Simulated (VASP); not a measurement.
Given:

```
CELL_PARAMETERS angstrom
      1.69529    -7.32763     0.00000
      1.69529     7.32763     0.00000
      0.00000     0.00000     4.81890
ATOMIC_POSITIONS crystal
  P  0.07281 0.92719 0.90760
  P  0.42719 0.57281 0.40760
  P  0.57281 0.42719 0.59240
  P  0.92719 0.07281 0.09240
```

Method: RPBE GGA, VASP's PBE PAW potentials (set 64) (plane waves; VASP). Run with 520 eV cut-off, 7×7×5 Γ-centred mesh, Gaussian smearing of 0.050 eV, potentials P.

Without a dispersion term in the relaxation, distances and binding between the weakly bound layers, chains or molecules are unreliable, and so is what depends on them.

Question: The ions and cell shape at fixed volume are relaxed. Predict the relaxed structure.

Answer: 
```
CELL_PARAMETERS angstrom
      1.65905    -7.59472     0.00000
      1.65905     7.59472     0.00000
      0.00000     0.00000     4.75101
ATOMIC_POSITIONS crystal
  P  0.06880 0.93120 0.90682
  P  0.43120 0.56880 0.40682
  P  0.56880 0.43120 0.59318
  P  0.93120 0.06880 0.09318
```
Space group Cmce (64), at a tolerance of 0.03 Å.

Question: How much energy does the relaxation gain?

Answer: The energy (σ→0) changes by -14.7 meV/atom, in 14 ionic steps.

| step | E(σ→0) (eV) | max force (eV/Å) | pressure (GPa) | volume (Å³) |
|---|---|---|---|---|
| 1 | -20.2916 | 0.432 | -2.59 | 119.73 |
| 2 | -20.3249 | 0.248 | -1.65 | 119.73 |
| 3 | -20.3349 | 0.283 | -0.80 | 119.73 |
| 4 | -20.3438 | 0.062 | -0.30 | 119.73 |
| 5 | -20.3444 | 0.018 | -0.40 | 119.73 |
| 6 | -20.3459 | 0.029 | -0.30 | 119.73 |
| 7 | -20.3464 | 0.049 | -0.19 | 119.73 |
| 8 | -20.3475 | 0.036 | -0.14 | 119.73 |
| 9 | -20.3497 | 0.014 | 0.00 | 119.73 |
| 10 | -20.3478 | 0.097 | 0.30 | 119.73 |
| 11 | -20.3500 | 0.035 | 0.09 | 119.73 |
| 12 | -20.3502 | 0.024 | 0.04 | 119.73 |
| 13 | -20.3502 | 0.021 | 0.05 | 119.73 |
| 14 | -20.3502 | 0.005 | -0.03 | 119.73 |

The compound is P in the black structure. This cell is one point of a volume scan, at 1.06 of the reference volume. Symmetry was kept, so distortions that lower it aren't found.
